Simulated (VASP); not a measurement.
All values below come from r2SCAN meta-GGA, VASP's PBE PAW potentials (set 64) (plane waves; VASP 6.6.1).

The input files of a VASP run:

### POSCAR
```
ZrPbO3
1
    4.1166504148     0.0000000000     0.0000000000
    0.0000000000     2.9272624601     3.0127087038
    0.0000000000    -2.9272624601     3.0127087038
Zr Pb O
1 1 3
Direct
  0.5000000000   0.5076981627   0.5076981627
  0.0000000000   0.9479790004   0.9479790004
  0.5000000000   0.0295354503   0.5630599784
  0.5000000000   0.5630599784   0.0295354503
  0.0000000000   0.5587174082   0.5587174082
```

**INCAR**
```
ALGO = Normal
EDIFF = 1E-6
EDIFFG = -0.02
ENCUT = 520
IBRION = 2
ISIF = 3
ISMEAR = 0
LASPH = T
LCHARG = F
LMAXMIX = 4
LMIXTAU = T
LREAL = F
LWAVE = F
METAGGA = R2SCAN
NELM = 100
NSW = 60
PREC = Accurate
SIGMA = 0.05
SYSTEM = ZrPbO3
```

### KPOINTS
```
Automatic mesh
0
Gamma
5 5 5
0 0 0
```

POTCAR, in this order: Zr_sv Pb_d O (PBE.64 set). Program: vasp_std.

Output

File OUTCAR:
```
 ion  position               nearest neighbor table
   1  0.500  0.508  0.508-   3 2.02   4 2.02   5 2.08   5 2.08   3 2.21   4 2.21   2 3.36   2 3.36
                             2 3.60   2 3.60   2 3.60   2 3.60   2 3.95   2 3.95
   2  0.000  0.948  0.948-   5 2.35   4 2.63   3 2.63   3 2.63   4 2.63   5 3.00   5 3.00   1 3.36
                             1 3.36   1 3.60   1 3.60   1 3.60   1 3.60   1 3.95   1 3.95
   3  0.500  0.030  0.563-   1 2.02   1 2.21   2 2.63   2 2.63
   4  0.500  0.563  0.030-   1 2.02   1 2.21   2 2.63   2 2.63
   5  0.000  0.559  0.559-   1 2.08   1 2.08   2 2.35   2 3.00   2 3.00
  LATTYP: Found a base centered orthorhombic cell.
 ALAT       =     5.8545249202
 B/A-ratio  =     1.0291898130
 C/A-ratio  =     0.7031570402
 Subroutine PRICEL returns:
 Original cell was already a primitive cell.
 Subroutine GETGRP returns: Found  4 space group operations
The static configuration has the point symmetry C_2v.
The dynamic configuration has the point symmetry C_2v.
 Subroutine INISYM returns: Found  4 space group operations
 Subroutine IBZKPT returns following result:
 Found     27 irreducible k-points:

 Following reciprocal coordinates:
            Coordinates               Weight
  0.000000  0.000000  0.000000      1.000000
  0.200000  0.000000  0.000000      2.000000
  0.400000  0.000000  0.000000      2.000000
  0.000000  0.200000 -0.000000      4.000000
  0.200000  0.200000 -0.000000      8.000000
  0.400000  0.200000 -0.000000      8.000000
  0.000000  0.400000 -0.000000      4.000000
  0.200000  0.400000 -0.000000      8.000000
  0.400000  0.400000 -0.000000      8.000000
  0.000000  0.200000  0.200000      2.000000
  0.200000  0.200000  0.200000      4.000000
  0.400000  0.200000  0.200000      4.000000
  0.000000  0.400000  0.200000      4.000000
  0.200000  0.400000  0.200000      8.000000
  0.400000  0.400000  0.200000      8.000000
  0.000000 -0.400000  0.200000      4.000000
  0.200000 -0.400000  0.200000      8.000000
  0.400000 -0.400000  0.200000      8.000000
  0.000000 -0.200000  0.200000      2.000000
  0.200000 -0.200000  0.200000      4.000000
  0.400000 -0.200000  0.200000      4.000000
  0.000000  0.400000  0.400000      2.000000
  0.200000  0.400000  0.400000      4.000000
  0.400000  0.400000  0.400000      4.000000
  0.000000 -0.400000  0.400000      2.000000
  0.200000 -0.400000  0.400000      4.000000
  0.400000 -0.400000  0.400000      4.000000
   k-points           NKPTS =     27   k-points in BZ     NKDIM =     27   number of bands    NBANDS=     26
   number of dos      NEDOS =    301   number of ions     NIONS =      5
   total plane-waves  NPLWV =  32768
   dimension x,y,z NGX =    32 NGY =   32 NGZ =   32
   dimension x,y,z NGXF=    64 NGYF=   64 NGZF=   64
   ions per type =               1   1   3
   PREC   = accura    normal or accurate (medium, high low for compatibility)
   ISTART =      0    job   : 0-new  1-cont  2-samecut
   ICHARG =      2    charge: 1-file 2-atom 10-const
   ISPIN  =      1    spin polarized calculation?
   LNONCOLLINEAR =      F non collinear calculations
   LSORBIT =      F    spin-orbit coupling
   INIWAV =      1    electr: 0-lowe 1-rand  2-diag
   ENCUT  =  520.0 eV  38.22 Ry    6.18 a.u.   7.65  7.81  7.81*2*pi/ulx,y,z
   NELM   =    100;   NELMIN=  2; NELMDL= -5     # of ELM steps
   EDIFF  = 0.1E-05   stopping-criterion for ELM
   LREAL  =      F    real-space projection
   NLSPLINE    = F    spline interpolate recip. space projectors
   LMAXMIX     =    4 max onsite mixed and CHGCAR
   VOSKOWN=      0    Vosko Wilk Nusair interpolation
   EDIFFG = -.2E-01   stopping-criterion for IOM
   NSW    =     60    number of steps for IOM
   NBLOCK =      1;   KBLOCK =     60    inner block; outer block
   IBRION =      2    ionic relax: 0-MD 1-quasi-New 2-CG
   NFREE  =      1    steps in history (QN), initial steepest desc. (CG)
...
```

**OSZICAR**
```
       N       E                     dE             d eps       ncg     rms          rms(c)
DAV:   1     0.470501329541E+03    0.47050E+03   -0.23016E+04  1404   0.195E+03
DAV:   2    -0.677967885497E+02   -0.53830E+03   -0.52492E+03  1586   0.535E+02
DAV:   3    -0.129689181499E+03   -0.61892E+02   -0.60740E+02  1972   0.183E+02
DAV:   4    -0.133917376240E+03   -0.42282E+01   -0.42206E+01  2272   0.385E+01
DAV:   5    -0.134103123319E+03   -0.18575E+00   -0.18568E+00  2018   0.599E+00    0.313E+01
DAV:   6    -0.112562990809E+03    0.21540E+02   -0.34795E+01  2074   0.567E+01    0.112E+01
DAV:   7    -0.109714702396E+03    0.28483E+01   -0.29100E+00  1578   0.140E+01    0.504E+00
DAV:   8    -0.114519341491E+03   -0.48046E+01   -0.18671E+00  1588   0.109E+01    0.200E+00
DAV:   9    -0.110008064604E+03    0.45113E+01   -0.87192E-01  1428   0.791E+00    0.301E-01
DAV:  10    -0.110581492085E+03   -0.57343E+00   -0.29834E-01  1482   0.409E+00    0.335E-01
DAV:  11    -0.110490724669E+03    0.90767E-01   -0.26731E-02  2188   0.161E+00    0.310E-01
DAV:  12    -0.110579403203E+03   -0.88679E-01   -0.44081E-02  1540   0.186E+00    0.168E-01
DAV:  13    -0.110590907461E+03   -0.11504E-01   -0.70840E-03  1588   0.814E-01    0.140E-01
DAV:  14    -0.110589341212E+03    0.15662E-02   -0.17629E-03  1964   0.411E-01    0.741E-02
DAV:  15    -0.110591308819E+03   -0.19676E-02   -0.10666E-03  1550   0.354E-01    0.283E-02
DAV:  16    -0.110592418845E+03   -0.11100E-02   -0.35251E-04  1530   0.177E-01    0.186E-02
DAV:  17    -0.110592449741E+03   -0.30895E-04   -0.42049E-05  2414   0.579E-02    0.812E-03
DAV:  18    -0.110592456379E+03   -0.66381E-05   -0.29928E-05  1720   0.603E-02    0.808E-03
DAV:  19    -0.110592455147E+03    0.12316E-05   -0.20609E-05  1688   0.457E-02    0.178E-03
DAV:  20    -0.110592470925E+03   -0.15778E-04   -0.53854E-06  1494   0.208E-02    0.165E-03
DAV:  21    -0.110592472312E+03   -0.13869E-05   -0.76253E-07  1066   0.131E-02    0.117E-03
DAV:  22    -0.110592472426E+03   -0.11418E-06   -0.21260E-07   826   0.602E-03
   1 F= -.11059247E+03 E0= -.11059247E+03  d E =-.110592E+03
       N       E                     dE             d eps       ncg     rms          rms(c)
DAV:   1    -0.110806623595E+03   -0.21415E+00   -0.82459E+00  1664   0.369E+01    0.438E+00
DAV:   2    -0.110619524959E+03    0.18710E+00   -0.77487E-01  1762   0.890E+00    0.155E+00
DAV:   3    -0.110587919288E+03    0.31606E-01   -0.90829E-02  1688   0.472E+00    0.339E-01
DAV:   4    -0.110588112121E+03   -0.19283E-03   -0.27956E-02  2562   0.177E+00    0.319E-01
DAV:   5    -0.110586486994E+03    0.16251E-02   -0.71965E-03  1766   0.833E-01    0.102E-01
DAV:   6    -0.110587987393E+03   -0.15004E-02   -0.45922E-03  1628   0.805E-01    0.900E-02
DAV:   7    -0.110590339808E+03   -0.23524E-02   -0.23480E-03  1972   0.444E-01    0.273E-02
DAV:   8    -0.110590643573E+03   -0.30376E-03   -0.35438E-04  1908   0.187E-01    0.178E-02
DAV:   9    -0.110590719740E+03   -0.76168E-04   -0.57221E-05  2232   0.641E-02    0.660E-03
DAV:  10    -0.110590720632E+03   -0.89169E-06   -0.86244E-06  1628   0.261E-02
   2 F= -.11059072E+03 E0= -.11059072E+03  d E =0.175179E-02
       N       E                     dE             d eps       ncg     rms          rms(c)
DAV:   1    -0.110661322888E+03   -0.70603E-01   -0.23197E+00  1654   0.192E+01    0.237E+00
DAV:   2    -0.110606510353E+03    0.54813E-01   -0.22328E-01  1748   0.461E+00    0.809E-01
DAV:   3    -0.110597774812E+03    0.87355E-02   -0.26111E-02  1788   0.230E+00    0.175E-01
DAV:   4    -0.110597760826E+03    0.13986E-04   -0.70054E-03  2570   0.883E-01    0.170E-01
DAV:   5    -0.110597261354E+03    0.49947E-03   -0.22963E-03  1780   0.446E-01    0.539E-02
DAV:   6    -0.110598019412E+03   -0.75806E-03   -0.11887E-03  1632   0.398E-01    0.453E-02
DAV:   7    -0.110598319077E+03   -0.29967E-03   -0.56638E-04  2142   0.220E-01    0.167E-02
DAV:   8    -0.110598409606E+03   -0.90529E-04   -0.10537E-04  1880   0.103E-01    0.102E-02
DAV:   9    -0.110598431511E+03   -0.21904E-04   -0.16687E-05  2064   0.339E-02    0.349E-03
DAV:  10    -0.110598431647E+03   -0.13608E-06   -0.22563E-06  1206   0.148E-02
   3 F= -.11059843E+03 E0= -.11059843E+03  d E =-.595922E-02
       N       E                     dE             d eps       ncg     rms          rms(c)
DAV:   1    -0.110599665990E+03   -0.12345E-02   -0.21693E-01  1404   0.365E+00    0.212E-01
DAV:   2    -0.110599259598E+03    0.40639E-03   -0.55820E-03  1886   0.663E-01    0.127E-01
DAV:   3    -0.110598784681E+03    0.47492E-03   -0.10832E-03  1958   0.363E-01    0.308E-02
DAV:   4    -0.110599015660E+03   -0.23098E-03   -0.38192E-04  1456   0.186E-01    0.120E-02
DAV:   5    -0.110599059617E+03   -0.43957E-04   -0.10957E-04  1490   0.100E-01    0.831E-03
DAV:   6    -0.110599101016E+03   -0.41398E-04   -0.22685E-05  1708   0.450E-02    0.382E-03
DAV:   7    -0.110599096087E+03    0.49287E-05   -0.55167E-06  1608   0.223E-02    0.207E-03
DAV:   8    -0.110599102072E+03   -0.59848E-05   -0.36433E-06  1458   0.195E-02    0.103E-03
DAV:   9    -0.110599102260E+03   -0.18799E-06   -0.38028E-07   880   0.586E-03
   4 F= -.11059910E+03 E0= -.11059910E+03  d E =-.670613E-03
```

File OUTCAR:
```
------------------------ aborting loop because EDIFF is reached ----------------------------------------
  FORCE on cell =-STRESS in cart. coord.  units (eV):
  Direction    XX          YY          ZZ          XY          YZ          ZX
  --------------------------------------------------------------------------------------
  Total       -0.0270818      0.0545195     -0.0651011      0.0000000      0.0000000      0.0000000
  in kB       -0.5903367      1.1884325     -1.4190930      0.0000000      0.0000000      0.0000000
  external PRESSURE =      -0.2736657 kB  Pullay stress =       0.0000000 kB
  volume of cell :       73.50
      direct lattice vectors                 reciprocal lattice vectors
     4.137897216  0.000000000  0.000000000     0.241668642  0.000000000  0.000000000
     0.000000000  2.945109623  3.015620102     0.000000000  0.169772967  0.165803378
     0.000000000 -2.945109623  3.015620102     0.000000000 -0.169772967  0.165803378
 POSITION                                       TOTAL-FORCE (eV/Angst)
 -----------------------------------------------------------------------------------
      2.06895      0.00000      3.06047         0.000000     -0.000000      0.015739
      0.00000      0.00000      5.72040         0.000000     -0.000000      0.016217
      2.06895     -1.56721      1.78706         0.000000      0.012471     -0.010586
      2.06895      1.56721      1.78706         0.000000     -0.012471     -0.010586
      0.00000      0.00000      3.36839         0.000000     -0.000000     -0.010785
 -----------------------------------------------------------------------------------
    total drift:                                0.000000     -0.000001     -0.004522
  FREE ENERGIE OF THE ION-ELECTRON SYSTEM (eV)
  ---------------------------------------------------
  free  energy   TOTEN  =      -110.5991022596 eV

  energy  without entropy=     -110.5991022595  energy(sigma->0) =     -110.59910226

 reached required accuracy - stopping structural energy minimisation
```
(Selected blocks of OUTCAR.)

File CONTCAR:
```
ZrPbO3
   1.00000000000000
     4.1378972155950180    0.0000000000000000    0.0000000000000000
     0.0000000000000000    2.9451096225148539    3.0156201020732092
     0.0000000000000000   -2.9451096225148539    3.0156201020732092
  Zr              Pb              O
     1     1     3
Direct
     0.5000000000000000    0.5074359305095423    0.5074359305095423
     0.0000000000000000    0.9484611719408074    0.9484611719408074
     0.5000000000000000    0.0302310247582683    0.5623710757675615
     0.5000000000000000    0.5623710757675615    0.0302310247582683
     0.0000000000000000    0.5584907970238238    0.5584907970238238
```

**OUTCAR**
```
 val. band max:        4.8484868930   @ k =   0.4000   0.0000   0.0000

 cond. band min:       8.4812080639   @ k =   0.0000   0.4000  -0.0000


 Fermi energy:         5.0586563229

 k-point     1 :       0.0000    0.0000    0.0000
  band No.  band energies     occupation
      1     -43.9164      2.00000
      2     -21.3716      2.00000
      3     -21.3706      2.00000
      4     -21.3361      2.00000
      5     -13.2613      2.00000
      6     -12.6681      2.00000
      7     -12.2891      2.00000
      8     -10.9189      2.00000
      9     -10.8910      2.00000
     10     -10.8441      2.00000
     11     -10.8242      2.00000
     12     -10.6347      2.00000
     13      -1.0247      2.00000
     14       2.0558      2.00000
     15       2.1910      2.00000
     16       2.3654      2.00000
     17       3.4675      2.00000
     18       3.6907      2.00000
     19       3.7195      2.00000
     20       3.7268      2.00000
     21       3.8081      2.00000
     22       4.2775      2.00000
     23       9.0175      0.00000
     24       9.5234      0.00000
     25       9.7251      0.00000
     26      10.9264      0.00000

 k-point     2 :       0.2000    0.0000    0.0000
  band No.  band energies     occupation
      1     -43.9149      2.00000
      2     -21.4871      2.00000
      3     -21.3684      2.00000
      4     -21.3294      2.00000
      5     -12.9816      2.00000
      6     -12.5854      2.00000
      7     -12.3059      2.00000
      8     -10.9159      2.00000
      9     -10.9140      2.00000
     10     -10.8360      2.00000
     11     -10.7771      2.00000
     12     -10.6217      2.00000
     13      -1.4122      2.00000
     14       1.8249      2.00000
     15       2.1181      2.00000
     16       2.3482      2.00000
     17       3.4591      2.00000
     18       3.5036      2.00000
     19       3.5226      2.00000
     20       3.5635      2.00000
     21       4.0524      2.00000
     22       4.2358      2.00000
...
```

Unless said otherwise, spin-orbit coupling is left out, though it shifts the bands of the heavy elements here.

The structure comes from a computed database's ZrPbO3 entry (Amm2); how it stands against other phases isn't given here. This run relaxes it. Symmetry was kept, so distortions that lower it aren't found. The start is the result of an earlier pass. The band edges printed are only the extremes on the 5 5 5 mesh, which has no points at the zone boundary (coordinates of 0.5), so the gap between them is an upper bound and the true one is likely narrower.
